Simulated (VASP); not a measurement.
Computed with PBE GGA, VASP's PBE PAW potentials (set 64) (plane waves; VASP).

VASP input:

INCAR:
```
# general
SYSTEM   =  ZrSe2
PREC     =  Accurate
ENCUT    =  400
LREAL    =  .False.
LASPH    =  .True.

# electronic loop
EDIFF    =  1E-6
NELM     =  100
ALGO     =  Normal
LMAXMIX  =  4

# smearing
ISMEAR   =  0
SIGMA    =  0.05

# functional
GGA      =  PE

# ions
IBRION   =  2
NSW      =  40
ISIF     =  2
EDIFFG   =  -0.01

# output
LWAVE    =  .False.
LCHARG   =  .False.
```

File POSCAR:
```
ZrSe2
1
    1.9227000000    -3.3302140000     0.0000000000
    1.9227000000     3.3302140000     0.0000000000
    0.0000000000     0.0000000000     6.2628000000
Zr Se
1 2
Direct
  0.0236990913   0.0387131415   0.0000000000
  0.3333330000   0.6666670000   0.2550000000
  0.6666670000   0.3333330000   0.7450000000
```

KPOINTS:
```
Automatic mesh
0
Gamma
5 5 3
0 0 0
```

POTCAR, in this order: Zr_sv Se (PBE.64 set). Program: vasp_std.

Q: Predict the energy per atom (σ→0).

A: 
The energy per atom (σ→0) is -6.513 eV/atom.

OSZICAR:
```
...
DAV:   4    -0.195393214109E+02    0.58774E-06   -0.43763E-05  1728   0.423E-02    0.708E-03
DAV:   5    -0.195393219962E+02   -0.58539E-06   -0.45571E-06  1528   0.145E-02
  10 F= -.19539322E+02 E0= -.19539322E+02  d E =-.579064E-03
       N       E                     dE             d eps       ncg     rms          rms(c)
DAV:   1    -0.195393158424E+02    0.55685E-05   -0.21188E-02  1216   0.132E+00    0.455E-02
DAV:   2    -0.195393800378E+02   -0.64195E-04   -0.69881E-04  1656   0.218E-01    0.209E-02
DAV:   3    -0.195393793038E+02    0.73406E-06   -0.90930E-06  1600   0.204E-02
  11 F= -.19539379E+02 E0= -.19539379E+02  d E =-.573075E-04
```

The compound is ZrSe2 in the 1T layered structure. In the starting cell the Zr atom is displaced from its ideal site. This run relaxes the ions in a fixed cell.
